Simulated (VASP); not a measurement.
A convergence study with VASP on BaO2 (space group I4/mmm): one setting is varied, all else stays as given below, so the limit is that of these other settings. ε∞ is the independent-particle value.

```xyz
3
Lattice="-1.9154 1.9154 3.4425 1.9154 -1.9154 3.4425 1.9154 1.9154 -3.4425" Properties=species:S:1:pos:R:3 pbc="T T T"
Ba     0.0000     0.0000     0.0000
O      0.0000     0.0000     2.6966
O      0.0000     0.0000     4.1885
```

These are PBEsol GGA, VASP's PBE PAW potentials (set 64) (plane waves; VASP) values and carry that method's errors. The tightest run used: 700 eV cut-off, 7×7×7 Γ-centred mesh, Gaussian smearing of 0.050 eV, potentials Ba_sv O.

```tsv
setting	mean ε∞	bands
NBANDS = 12	1.63	12
NBANDS = 13	2.08	13
NBANDS = 15	3.02	15
NBANDS = 19	3.63	19
```

Problem. These are the cheaper rows. Estimate the results at NBANDS = 139, and how far the last row shown lies from them.

Solution. 
| quantity | tightest run | last row shown is off by |
|---|---|---|
| mean ε∞ | 3.91 | -0.28 |

The structure comes from a computed database's BaO2 entry (I4/mmm); how it stands against other phases isn't given here. The cell was not relaxed at this level.
